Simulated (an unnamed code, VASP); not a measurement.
# AsP in two plane-wave programs

Aim: how closely do two programs agree when they are given the same cell, functional and k mesh? The cell is taken from a series of runs on this material, whose earlier steps may have relaxed, scaled, displaced or heated it; both programs get it as it stands.

Program: the unnamed code. Level of theory: plane waves, with VASP 6.6.1 beside it; HSE06. Results are calculated unless marked as measured.

### 1. Starting point

The cell holds 2 atoms: 1 P and 1 As. Its edges and angles: a = 3.424 Å, b = 3.424 Å, c = 25.800 Å, α = 90.0°, β = 90.0°, γ = 120.0°. Vacuum lies along c.

### 2. VASP: single point, HSE06

A single point takes one fixed geometry, so differences don't come from the geometry; what else differs is listed under the comparison.

Lines of VASP's logs that name or quote its potential files are left out.

The run reads the wave functions of an earlier VASP run, which isn't shown here.

Input file INCAR:

```
SYSTEM = AsP
PREC = Accurate
ENCUT = 400
EDIFF = 1E-06
NELM = 100
ISMEAR = 0
SIGMA = 0.01
LREAL = .FALSE.
ALGO = Normal
LHFCALC = .TRUE.
AEXX = 0.25
GGA = PE
HFSCREEN = 0.208
LASPH = .TRUE.
NBANDS = 11
PRECFOCK = Fast
LORBIT = 11
LWAVE = .FALSE.
LCHARG = .FALSE.
KPAR = 4
NCORE = 2
ISIF = 2
LDIPOL = .TRUE.
IDIPOL = 3
DIPOL = 0.5 0.5 0.5
LVHAR = .TRUE.
```

Input file POSCAR:

```
AsP
1.0
    3.4239539380      0.0000000000      0.0000000000
   -1.7119769690      2.9652310917      0.0000000000
    0.0000000000      0.0000000000     25.8000000000
P As
1 1
Direct
    0.3333333333      0.6666666667      0.5256568016
    0.6666666667      0.3333333333      0.4743431984
```

Input file KPOINTS:

```
Automatic mesh
0
Gamma
6 6 1
0 0 0
```

PAW data sets: P and As (PBE family, release 64).

Command:

```console
$ mpirun -np 8 vasp_std
```

Numbers of over 12 decimals in the logs are rounded to 6 here.

Log:

```text
[banner, memory and clock lines left out]
running    8 mpi-ranks, on    1 nodes
 distrk:  each k-point on    2 cores,    4 groups
 distr:  one band on    2 cores,    1 groups

 POSCAR found type information on POSCAR P As
 POSCAR found :  2 types and       2 ions
 LDA part: xc-table for (Slater+PW92), standard interpolation
 found WAVECAR, reading the header
 POSCAR, INCAR and KPOINTS ok, starting setup
 FFT: planning ... GRIDC
 FFT: planning ... GRID_SOFT
 FFT: planning ... GRID
 reading WAVECAR
 the WAVECAR file was read successfully
 initial charge from wavefunction
 entering main loop
       N       E                     dE             d eps       ncg     rms          rms(c)
DAV:   1    -0.119195113666E+02   -0.11920E+02   -0.54162E-01   178   0.471E+00    0.217E+00
DAV:   2    -0.119216701305E+02   -0.21588E-02   -0.12428E-02   196   0.664E-01    0.141E+00
DAV:   3    -0.119203237199E+02    0.13464E-02   -0.26260E-03   194   0.247E-01    0.826E-01
DAV:   4    -0.119198931976E+02    0.43052E-03   -0.47082E-04   218   0.116E-01    0.462E-01
DAV:   5    -0.119197437689E+02    0.14943E-03   -0.15825E-04   202   0.617E-02    0.259E-01
DAV:   6    -0.119197032275E+02    0.40541E-04   -0.51381E-05   207   0.353E-02    0.142E-01
DAV:   7    -0.119196914227E+02    0.11805E-04   -0.12304E-05   194   0.178E-02    0.799E-02
DAV:   8    -0.119196908072E+02    0.61551E-06   -0.58874E-06   191   0.115E-02
   1 F= -.11919691E+02 E0= -.11919691E+02  d E =-.144781E-11
```

OUTCAR, selected parts (step 2):

```text
ion  position               nearest neighbor table
   1  0.333  0.667  0.526-   2 2.38   2 2.38   2 2.38
   2  0.667  0.333  0.474-   1 2.38   1 2.38   1 2.38

  LATTYP: Found a hexagonal cell.
 ALAT       =     3.4239539380
 C/A-ratio  =     7.5351480970

 Subroutine GETGRP returns: Found  6 space group operations
 (whereof  6 operations were pure point group operations)

The static configuration has the point symmetry C_3v.

 Found      7 irreducible k-points:

   k-points           NKPTS =      7   k-points in BZ     NKDIM =     36   number of bands    NBANDS=     11

   dimension x,y,z NGX =    24 NGY =   24 NGZ =  168
   dimension x,y,z NGXF=    48 NGYF=   48 NGZF=  336

   ENCUT  =  400.0 eV  29.40 Ry    5.42 a.u.   5.58  5.58 42.07*2*pi/ulx,y,z

   NELECT =      10.0000    total number of electrons

 k-points in reciprocal lattice and weights: Automatic mesh
   0.00000000  0.00000000  0.00000000       0.028
   0.16666667  0.00000000  0.00000000       0.167
   0.33333333  0.00000000  0.00000000       0.167
   0.50000000  0.00000000  0.00000000       0.083
   0.16666667  0.16666667  0.00000000       0.167
   0.33333333  0.16666667  0.00000000       0.333
   0.33333333  0.33333333  0.00000000       0.056

  exchange ACFDT corr.  =         0.00000000  see jH, gK, PRB 81, 115126

 dipolmoment           0.000000      0.000000      0.032375 electrons x Angstroem

 average (electrostatic) potential at core
       1 -88.8215       2 -54.6568

 E-fermi :  -4.4702

 k-point     1 :       0.0000    0.0000    0.0000
  band No.  band energies     occupation
      1     -19.8201      2.00000
      2     -12.0437      2.00000
      3      -5.1547      2.00000
      4      -4.5140      2.00000
      5      -4.5140      2.00000
      6      -0.7674      0.00000
      7       0.1357      0.00000
      8       0.1357      0.00000
      9       1.1306      0.00000
     10       1.4774      0.00000
    ...

 k-point     2 :       0.1667    0.0000    0.0000
  band No.  band energies     occupation
      1     -19.3658      2.00000
      2     -11.8804      2.00000
      3      -7.0801      2.00000
      4      -5.3062      2.00000
      5      -4.9475      2.00000
      6      -1.1214      0.00000
      7       0.9705      0.00000
      8       1.1495      0.00000
      9       1.7655      0.00000
     10       2.0031      0.00000
    ...

 k-point     3 :       0.3333    0.0000    0.0000
  band No.  band energies     occupation
      1     -18.0640      2.00000
      2     -12.6748      2.00000
      3      -8.8259      2.00000
      4      -6.3586      2.00000
      5      -5.1687      2.00000
      6      -2.0591      0.00000
      7       0.3303      0.00000
      8       1.4521      0.00000
      9       2.8532      0.00000
     10       3.2072      0.00000
    ...

  Total       -0.2468858     -0.2468858     -0.7128536      0.0000000      0.0000000      0.0000000
  in kB       -1.5100821     -1.5100821     -4.3601837      0.0000000      0.0000000      0.0000000
  external PRESSURE =      -2.4601160 kB  Pullay stress =       0.0000000 kB

  energy-cutoff  :      400.00
  volume of cell :      261.94
      direct lattice vectors                 reciprocal lattice vectors
     3.423953938  0.000000000  0.000000000     0.292060004  0.168620922  0.000000000
    -1.711976969  2.965231092  0.000000000     0.000000000  0.337241844  0.000000000
     0.000000000  0.000000000 25.800000000     0.000000000  0.000000000  0.038759690

 POSITION                                       TOTAL-FORCE (eV/Angst)
 -----------------------------------------------------------------------------------
     -0.00000      1.97682     13.56195        -0.000000      0.000000     -0.513445
      1.71198      0.98841     12.23805         0.000000     -0.000000      0.513445
 -----------------------------------------------------------------------------------
    total drift:                                0.000000     -0.000000     -0.002202

  FREE ENERGIE OF THE ION-ELECTRON SYSTEM (eV)
  ---------------------------------------------------
  free  energy   TOTEN  =       -11.9196908072 eV

  energy  without entropy=      -11.9196908072  energy(sigma->0) =      -11.91969081

 vacuum level on the upper side and lower side of the slab         1.919         1.343

 total charge
# of ion       s       p       d       tot
------------------------------------------
    1        1.105   1.335   0.000   2.440
    2        1.301   1.423   0.061   2.784
--------------------------------------------------
tot          2.405   2.757   0.061   5.224

[... 3 further parts left out ...]
```

### 3. The unnamed code: single point, HSE06

The unnamed code runs on its default PAW (the set named soft_2) files.

The same cell, functional and mesh now go to the unnamed code, which takes its cutoff from its data sets.

Input file input.yaml:

```yaml
crystal:
  lattice:
    - [3.423953938, 0.0, 0.0]
    - [-1.711976969, 2.9652310917, 0.0]
    - [0.0, 0.0, 25.8]
  atoms:
    - { symbol: P, position: [0.3333333333, 0.6666666667, 0.5256568016] }
    - { symbol: As, position: [0.6666666667, 0.3333333333, 0.4743431984] }
  periodic: [true, true, false]
kpoints:
  mp_grid: { grid: [6, 6, 1] }
  band_path:
    path:
      - [0.0, 0.0, 0.0]
      - [0.5, 0.0, 0.0]
      - [0.3333333333, 0.3333333333, 0.0]
      - [0.0, 0.3333333333, 0.0]
      - [0.3, 0.0, 0.0]
    npoints: 1
hamiltonian:
  xc: hse06
scf:
  occupations: { method: fixed }
  n_extra_bands: 4
output:
  eigenvalues: true
  write_density: true
  write_potential: true
  elf: true
  volumetric_format: npy
```

Command:

```console
$ dft run input.yaml --threads 4 --pin off --max-ram 17510MiB --backend cpu --events-out ev --progress --plain --runs-dir out
```

Log:

```text
scf.n_extra_bands = 4 over 10 filled bands (N_el = 20.0): the run solves 14 bands
Engine: dft, aarch64-unknown-linux-gnu
Pseudopotentials: kind: paw
Pseudopotential: P, paw, valence charge 5, recommended cutoff 420 eV (normal), P.paw
Pseudopotential: As, paw, valence charge 15, recommended cutoff 420 eV (normal), As.paw
Functional definition: HSE06
  parameter a = 0.25
  parameter omega = 0.11/bohr
  exchange = pbe_x - a*pbe_x_sr(omega) + a*exact_x_sr(omega)
  correlation = pbe_c
davidson cushion auto → on  (no smearing: the cushion is to keep the highest requested band from converging to the state above it; pin scf.eigensolver.cushion to override)
Crystal: 2 atoms, lattice volume = 261.943 Å³
Basis set: ecut = 420 eV, 5115 PW (Γ)
Bands: 14, of which v1, the nominal top of the filled ones, is band 10 counted from 1 (9 counted from 0)
Symmetry: 6 space group operations
Space group: P3m1 (ITA 156), of the structure as read, at distance tolerance 6.4e-5 Å
k-points: 7 of 36 (time reversal used)
Non-local potential: P, projectors of the file, l = 0: 2, l = 1: 2, l = 2: 2
Non-local potential: As, projectors of the file, l = 0: 2, l = 1: 2, l = 2: 3, l = 3: 1
PAW form: soft (Blöchl's): semilocal exchange-correlation on the pseudo side does not see the compensation charge
PAW frozen core: P, regenerated for the run's functional, and the local potential with it (the file was generated under x = pbe(κ = 0.804, μ = 0.219515), c = pbe(β = 0.066725))
PAW frozen core: As, regenerated for the run's functional, and the local potential with it (the file was generated under x = pbe(κ = 0.804, μ = 0.219515), c = pbe(β = 0.066725))
PAW one-centre angular grid: P, 110 points (default); XC on 64 Gauss nodes
PAW one-centre angular grid: As, 590 points (default); XC on 64 Gauss nodes
Initial density: superposition of atomic densities (neutral atoms: chi_scale 0, normalization atom), corrected by the library's trained network
Initial wavefunctions: pseudopotential atomic-orbital guess
Functional: x = pbe(κ = 0.804, μ = 0.219515), c = pbe(β = 0.066725), warm-up for x = pbe(κ = 0.804, μ = 0.219515) + 0.25 (exact − pbe) at short range (hse, ω = 0.207870 Å⁻¹), c = pbe(β = 0.066725); HSE06 as pw.x's `hse` composes it (authors' and Libxc's form: `xc: wpbeh`)
SCF iter   1: F=—  HF=-5611.682827 eV  |F-HF|=—  |Δ(HF+E_count)|=         —  Δρ=1.21e-3  dr2=2.78e-2  ethr=1.77e-3  ⟨swp⟩=14.7  Hψ=539  notcnv=0
preconditioner: auto → none  [insulator: Δε(μ)=1.779 eV  Ē_g=9.755 eV  n_scr=14 (ndim 8)  ℏωp=7.3 eV  f_vac=0.784]
SCF iter   2: F=—  HF=-5611.704287 eV  |F-HF|=—  |Δ(HF+E_count)|=   2.15e-2  Δρ=2.71e-3  dr2=1.89e-1  ethr=1.39e-4  ⟨swp⟩=6.0  Hψ=327  notcnv=0  defer=4
iter 3 solved again at ethr=1.01e-5 eV; its pass at ethr=1.39e-4 eV (dr2=2.01e-3 eV) is discarded
SCF iter   3: F=—  HF=-5611.681655 eV  |F-HF|=—  |Δ(HF+E_count)|=   2.26e-2  Δρ=3.89e-4  dr2=2.04e-3  ethr=1.01e-5  ⟨swp⟩=3.1  Hψ=527  notcnv=0  defer=2
SCF iter   4: F=-5611.682083 eV  HF=-5611.681995 eV  |F-HF|=8.80e-5  |Δ(HF+E_count)|=   3.40e-4  Δρ=1.18e-4  dr2=3.53e-5  ethr=1.01e-5  ⟨swp⟩=4.1  Hψ=263  notcnv=0  defer=3
SCF 1 stopped early in 4 iterations: F = -5611.682083 eV  dr2 = 3.53e-5
  greatest PAW one-centre occupation: 0.999 electrons in one spin orbital (limit 2), on the As atom at site 1 (counted from 0), in its partial waves of l = 2
Initial density: handed on by an earlier stage of this run
Initial wavefunctions: those handed on with the density
Functional: x = pbe(κ = 0.804, μ = 0.219515) + 0.25 (exact − pbe) at short range (hse, ω = 0.207870 Å⁻¹), c = pbe(β = 0.066725); HSE06 as pw.x's `hse` composes it (authors' and Libxc's form: `xc: wpbeh`)
Exchange kernel: α = 0.2500, screened, ω = 0.2079 Å⁻¹, Wigner–Seitz truncation, v(0) = 1045.7838 eV·Å³, q-mesh 6×6×1, nearest image of the exchange supercell L = 20.54 Å, pair-density grid 15×15×108, without the augmentation charges, whose exchange is taken in its separable form by FFT convolution over the k-point mesh (sized by the pseudopotential files, 20×20×180 at the most)
Frozen-core exchange: fock
SCF iter   1: F=—  HF=-5613.240397 eV  |F-HF|=—  |Δ(HF+E_count)|=         —  Δρ=2.19e-3  dr2=8.30e-3  ethr=1.76e-6  ⟨swp⟩=13.1  Hψ=623  notcnv=0
preconditioner: auto → none  [insulator: Δε(μ)=2.391 eV  Ē_g=11.060 eV  n_scr=14 (ndim 8)  ℏωp=7.3 eV  f_vac=0.781]
SCF iter   2: F=—  HF=-5613.232532 eV  |F-HF|=—  |Δ(HF+E_count)|=   7.86e-3  Δρ=9.11e-4  dr2=1.75e-3  ethr=1.76e-6  ⟨swp⟩=5.0  Hψ=419  notcnv=0  defer=3
SCF iter   3: F=—  HF=-5613.232246 eV  |F-HF|=—  |Δ(HF+E_count)|=   2.87e-4  Δρ=3.24e-4  dr2=6.12e-4  ethr=1.76e-6  ⟨swp⟩=4.3  Hψ=294  notcnv=0  defer=2
SCF iter   4: F=—  HF=-5613.237472 eV  |F-HF|=—  |Δ(HF+E_count)|=   5.23e-3  Δρ=2.80e-4  dr2=1.27e-4  ethr=5.42e-7  ⟨swp⟩=5.4  Hψ=428  notcnv=0  defer=6
SCF iter   5: F=—  HF=-5613.237411 eV  |F-HF|=—  |Δ(HF+E_count)|=   6.09e-5  Δρ=2.28e-5  dr2=1.25e-5  ethr=5.42e-7  ⟨swp⟩=3.4  Hψ=286  notcnv=0
SCF iter   6: F=-5613.237493 eV  HF=-5613.237494 eV  |F-HF|=1.57e-6  |Δ(HF+E_count)|=   8.35e-5  Δρ=3.71e-5  dr2=3.02e-6  ethr=7.92e-9  ⟨swp⟩=6.4  Hψ=454  notcnv=0  defer=4
SCF 2 stopped early in 6 iterations: F = -5613.237493 eV  dr2 = 3.02e-6
hybrid outer 1: dexx = +6.314e-3 eV, tail = 5.76e-5 eV
Exchange kernel: α = 0.2500, screened, ω = 0.2079 Å⁻¹, Wigner–Seitz truncation, v(0) = 1045.7838 eV·Å³, q-mesh 6×6×1, nearest image of the exchange supercell L = 20.54 Å, pair-density grid 15×15×108, without the augmentation charges, whose exchange is taken in its separable form by FFT convolution over the k-point mesh (sized by the pseudopotential files, 20×20×180 at the most)
Frozen-core exchange: fock
SCF iter   1: F=—  HF=-5613.237737 eV  |F-HF|=—  |Δ(HF+E_count)|=         —  Δρ=1.98e-5  dr2=1.36e-6  ethr=1.44e-6  ⟨swp⟩=2.4  Hψ=227  notcnv=0
preconditioner: auto → none  [insulator: Δε(μ)=2.444 eV  Ē_g=11.088 eV  n_scr=14 (ndim 8)  ℏωp=7.3 eV  f_vac=0.781]
iter 2 solved again at ethr=3.33e-10 eV; its pass at ethr=6.56e-9 eV (dr2=6.66e-8 eV) is discarded
SCF iter   2: F=—  HF=-5613.237738 eV  |F-HF|=—  |Δ(HF+E_count)|=   2.73e-7  Δρ=5.60e-6  dr2=1.18e-7  ethr=3.33e-10  ⟨swp⟩=3.3  Hψ=623  notcnv=0  defer=4
SCF iter   3: F=-5613.237738 eV  HF=-5613.237738 eV  |F-HF|=6.96e-10  |Δ(HF+E_count)|=   3.40e-8  Δρ=2.22e-6  dr2=4.53e-8  ethr=3.33e-10  ⟨swp⟩=4.6  Hψ=326  notcnv=0  defer=8
SCF 3 converged in 3 iterations: F = -5613.237738 eV  dr2 = 4.53e-8
hybrid outer 2: dexx = +2.852e-7 eV, tail = 1.11e-7 eV, Δε = 2.29e-3 eV (about 2.26e-4 eV left of the loop's levels)
NSCF: frozen V_eff on 5 k-points
WARN: The output density's exchange-correlation potential varies sharply where the density is thin. Do not read a vacuum level from v_tot or v_xc, or from such a field of the output density. On a cell that repeats whose density bears no net charge and no dipole along the vacuum's axis use v_es (v_loc + v_h of the components); under efield.dipole_correction with no amplitude use v_es + v_field, which holds any externa [...]
hybrid SCF converged: 2 outer / 9 inner (+4 warm-up), last move |dexx| = 2.85e-7 eV, tail = 1.11e-7 eV
Stability not checked: this state was not tested for a lower state beside it, because the functional holds exact exchange (a hybrid, or Hartree-Fock), whose exchange loop this test does not read (fock_operator; see scf.lower_state_search)
Free energy (F): -5613.237738 eV
Frozen-core exchange: fock
Harris-Foulkes:  -5613.237738 eV  (|F-HF|=6.96e-10)
Internal energy: -5613.237738 eV  (E = F + TS)
E sigma→0 (E₀):  -5613.237738 eV
Fermi energy:    -6.161511 eV
--- Per-component energies (eV) ---
  E_band       = -566.321326
  E_kinetic    = 169.873131
  E_local      = -21754.995828  (includes V_loc(G=0)·N_el)
  E_nonlocal   = -637.450540
  E_hartree    = 10808.794913
  E_xc         = -113.145533
  E_vxc        = -111.648072  (∫ρ·V_xc dr)
  E_exx        = -68.936969  (= α·E_x^exact, valence–valence)
  E_paw        = -2361.652232  (= ΣΔE_a)
  E_vpaw       = 288.186250  (= ΣTr[D̂ρ^β])
  E_aug_tail   = 0.000011  (compensation charges beyond the density's cutoff)
  E_ewald      = 8345.111205
  E_core_change = -0.835896  (= ΣΔE_core)
  E_smearing   = -0.000000  (= −TS)
  E_closure    = 0.000000  (closes the sum)
  Σ components = -5613.237738   (vs F -5613.237738, Δ=-9.09e-13)
--- Band table (eV; the first three rows and the last of 7) ---
  k-point 0: bands = [... 6 lower, -13.6914, -6.8110, -6.1615, -6.1615, -2.4209, -1.5110, -1.5110, -0.6192]
  k-point 1: bands = [... 6 lower, -13.5252, -8.7345, -6.9562, -6.6017, -2.7743, -0.6744, -0.5452, 0.0789]
  k-point 2: bands = [... 6 lower, -14.3168, -10.4852, -8.0115, -6.8191, -3.7174, -1.3280, -0.1946, 1.1072]
  k-point 6: bands = [... 6 lower, -16.6971, -11.4917, -8.3221, -8.3019, -3.4461, -0.3058, -0.1274, 2.9574]
  the weakly bound empty levels are not read free of the cell's end (exact_exchange)
```

Run time: 48 s. Hardware: 4 threads of Arm Neoverse V1, shared host; peak memory 1.5 GiB.

In the SCF lines HF is the Harris–Foulkes energy and dr2 the Hartree energy of the density residual, in eV; the loop may stop once dr2 is under the threshold and the program's other checks hold. Hψ counts applications of the Hamiltonian.

### 4. Differences

Known differences besides the potentials themselves: exact exchange at q = 0 is treated differently, which shows on coarse meshes; VASP keeps PBE cores, the unnamed code makes them for the functional; fixed occupations in the unnamed code, narrow Gaussian smearing in VASP; the unnamed code cuts the interaction across the vacuum, VASP repeats the sheet with a dipole correction (LDIPOL); the data sets hold 20 valence electrons in the unnamed code (on its default PAW (the set named soft_2) files) and 10 in VASP; the cutoff is 420 eV in the unnamed code and 400 eV in VASP; VASP takes a coarser grid for exact exchange (PRECFOCK = Fast). Total energies have different zeros and are not compared.

The two programs side by side:

```
              quantity  unnamed  VASP  difference
gap on the k mesh (eV)   2.444  2.455      -0.011
```

A gap on the mesh is an upper bound, since the band edges may lie between its points. Where the cell holds vacuum, a pressure given here is an average over it and none of the material.

### 5. Summary of results

```json
{"difference in gap on the k mesh (single point, HSE06)": "-0.011 eV"}
```

What this shows: The difference in gap on the k mesh is -0.011 eV (single point, HSE06), within the 0.08 eV picked in this series as the mark of a large difference. The data sets hold unlike numbers of valence electrons (20 in the unnamed code and 10 in VASP), so part of the differences may come from the potentials. How closely two codes agree says nothing of how well the functional describes the real material.

[Lines on the potential files, build, host, timing and source positions are cut from VASP's logs without a mark.]

[Logs are printed without paths, hosts, clocks, repeated set-up lines and the standing remarks that a program may print on its own settings, such as how far it seeks lower states.]

[Hosts, paths, dates, database ids (printed as entryN), source tags and the programs' standing remarks are cut or masked in the printed files.]

[VASP runs that did not converge can be left out without a line of their own.]
